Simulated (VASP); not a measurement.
A convergence study with VASP on NbN (rock salt): a few settings are varied, all else stays as given below, so the limit is that of these other settings. The cell's lengths are 1 % over those of the tabulated start and one atom is moved, so it is off equilibrium.

```xyz
2
Lattice="0.0000 2.2170 2.2170 2.2170 0.0000 2.2170 2.2170 2.2170 0.0000" Properties=species:S:1:pos:R:3 pbc="T T T"
Nb     0.0000     0.0000     0.0000
N      2.2775     2.2170     2.2170
```

Calculation: PBE GGA, VASP's PBE PAW potentials (set 64) (plane waves; VASP). The last row used: 900 eV cut-off, 12×12×12 Γ-centred mesh, first-order Methfessel-Paxton smearing of 0.10 eV, potentials Nb_sv N_h.

Energies of different potentials or hybrids have different zeros.

```tsv
setting	E (eV/atom)	pressure (GPa)	plane waves
ENCUT = 300, POTCAR Nb_sv N	-10.2576	-22.26	268
ENCUT = 400, POTCAR Nb_sv N	-10.2612	-6.08	415
ENCUT = 520, POTCAR Nb_sv N	-10.2603	-2.57	604
ENCUT = 700, POTCAR Nb_sv N	___	___	941
ENCUT = 900, POTCAR Nb_sv N	-10.2638	-2.48	1363
ENCUT = 300, POTCAR Nb_pv N	-10.0652	-15.56	268
ENCUT = 400, POTCAR Nb_pv N	-10.0708	1.36	415
ENCUT = 520, POTCAR Nb_pv N	-10.0710	4.60	604
ENCUT = 700, POTCAR Nb_pv N	-10.0736	4.55	941
ENCUT = 900, POTCAR Nb_pv N	-10.0744	4.78	1363
ENCUT = 300, POTCAR Nb_sv N_s	-10.2580	-4.10	268
ENCUT = 400, POTCAR Nb_sv N_s	-10.2595	-2.99	415
ENCUT = 520, POTCAR Nb_sv N_s	-10.2630	-2.60	604
ENCUT = 700, POTCAR Nb_sv N_s	-10.2635	-2.48	941
ENCUT = 900, POTCAR Nb_sv N_s	-10.2638	-2.45	1363
ENCUT = 300, POTCAR Nb_sv N_h	-9.9112	-77.95	268
ENCUT = 400, POTCAR Nb_sv N_h	-10.0098	-53.27	415
ENCUT = 520, POTCAR Nb_sv N_h	-10.1868	-25.38	604
ENCUT = 700, POTCAR Nb_sv N_h	___	___	941
ENCUT = 900, POTCAR Nb_sv N_h	-10.2646	-2.78	1363
```

**Question.** Complete the blanks.

**Answer.** 
- ENCUT = 700, POTCAR Nb_sv N, E (eV/atom): -10.2632
- ENCUT = 700, POTCAR Nb_sv N, pressure (GPa): -2.72
- ENCUT = 700, POTCAR Nb_sv N_h, E (eV/atom): -10.2563
- ENCUT = 700, POTCAR Nb_sv N_h, pressure (GPa): -6.94

VASP warned of too few bands at ENCUT = 300, POTCAR Nb_sv N; ENCUT = 400, POTCAR Nb_sv N; ENCUT = 520, POTCAR Nb_sv N; ENCUT = 700, POTCAR Nb_sv N; ENCUT = 900, POTCAR Nb_sv N; ENCUT = 300, POTCAR Nb_pv N; ENCUT = 400, POTCAR Nb_pv N; ENCUT = 520, POTCAR Nb_pv N; ENCUT = 700, POTCAR Nb_pv N; ENCUT = 900, POTCAR Nb_pv N; ENCUT = 300, POTCAR Nb_sv N_s; ENCUT = 400, POTCAR Nb_sv N_s; ENCUT = 520, POTCAR Nb_sv N_s; ENCUT = 700, POTCAR Nb_sv N_s; ENCUT = 900, POTCAR Nb_sv N_s; ENCUT = 300, POTCAR Nb_sv N_h; ENCUT = 400, POTCAR Nb_sv N_h; ENCUT = 520, POTCAR Nb_sv N_h; ENCUT = 700, POTCAR Nb_sv N_h; ENCUT = 900, POTCAR Nb_sv N_h.

Left out are rungs that failed or repeat a setting and relaxations that didn't move; long series are thinned to 24 rows.

The compound is NbN in the rock salt structure, the cubic δ form, which competes with hexagonal ones. The cell was not relaxed at this level, it is distorted from the ideal structure. VASP warned that the highest band is occupied, so more bands are needed.
